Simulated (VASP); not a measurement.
## TiO (relaxed from the wurtzite structure, space group P6_3mc): computed properties

These are r2SCAN meta-GGA, VASP's PBE PAW potentials (set 64) (plane waves; VASP 6.6.1) values and carry that method's errors.

| Quantity | Result |
|---|---|
| space group | P6_3mc (186) |
| cell | a = 2.9865 Å, b = 2.9865 Å, c = 6.0934 Å, α = 90.00°, β = 90.00°, γ = 120.00° |
| volume per atom | 11.77 Å³/atom |
| band gap (over mesh and band path) | 0.43 eV |
| smallest direct gap (over mesh and band path) | 0.58 eV |
| density | 4.51 g/cm³ |

```yaml
crystal:
  lattice:
    - [2.98648, 0.00000, 0.00000]
    - [-1.49324, 2.58637, 0.00000]
    - [0.00000, 0.00000, 6.09339]
  atoms:
    - { symbol: Ti, position: [0.33333, 0.66667, 0.03177] }
    - { symbol: Ti, position: [0.66667, 0.33333, 0.53177] }
    - { symbol: O, position: [0.33333, 0.66667, 0.34323] }
    - { symbol: O, position: [0.66667, 0.33333, 0.84323] }
```

The path is coarsely sampled, so an indirect gap can come out somewhat too large.

The structure was generated: TiO was put into the wurtzite type (P6_3mc), which need not be its known phase. It was relaxed first, which changed the volume by -34 %. Symmetry was kept, so distortions that lower it aren't found. No magnetic moments were set: the values are for the non-magnetic state, and magnetic order of the Ti d electrons, which could lower the energy and change the cell and gap, wasn't tried.
